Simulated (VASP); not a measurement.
Consider the following.

```xyz
12
Lattice="2.8821 0.0000 0.0000 0.0000 2.8821 0.0000 0.0000 0.0000 26.9950" Properties=species:S:1:pos:R:3 pbc="T T T"
V      0.0000     1.4410     8.4027
V      1.4410     0.0000    10.4406
V      0.0000     1.4410    12.4786
V      1.4410     0.0000    14.5165
V      0.0000     1.4410    16.5544
V      1.4410     0.0000    18.5923
N      0.0000     1.4410    10.4406
N      1.4410     0.0000     8.4027
N      0.0000     1.4410    14.5165
N      1.4410     0.0000    12.4786
N      0.0000     1.4410    18.5923
N      1.4410     0.0000    16.5544
```

Computed with PBEsol GGA, VASP's PBE PAW potentials (set 64) (plane waves; VASP 6.6.1). Run with PREC = Normal, EDIFF = 1E-5, 450 eV cut-off, 10×10×1 Γ-centred mesh, first-order Methfessel-Paxton smearing of 0.10 eV, potentials V_sv N.

The ions are relaxed. Which structure does the run end with?

```xyz
12
Lattice="2.8821 0.0000 0.0000 0.0000 2.8821 0.0000 0.0000 0.0000 26.9950" Properties=species:S:1:pos:R:3 pbc="T T T"
V      0.0000     1.4410     8.5141
V      1.4410     0.0000    10.3350
V      0.0000     1.4410    12.5625
V      1.4410     0.0000    14.4326
V      0.0000     1.4410    16.6600
V      1.4410     0.0000    18.4809
N      0.0000     1.4410    10.4326
N      1.4410     0.0000     8.2388
N      0.0000     1.4410    14.5696
N      1.4410     0.0000    12.4254
N      0.0000     1.4410    18.7562
N      1.4410     0.0000    16.5624
```

How much energy does the relaxation gain?

The energy (σ→0) changes by -62.8 meV/atom, in 17 ionic steps.

The cell is a thin slab with vacuum, built from VN (rock salt, which distorts at low temperature): (100) face. The run is not spin-polarised, so no magnetic state was tried.
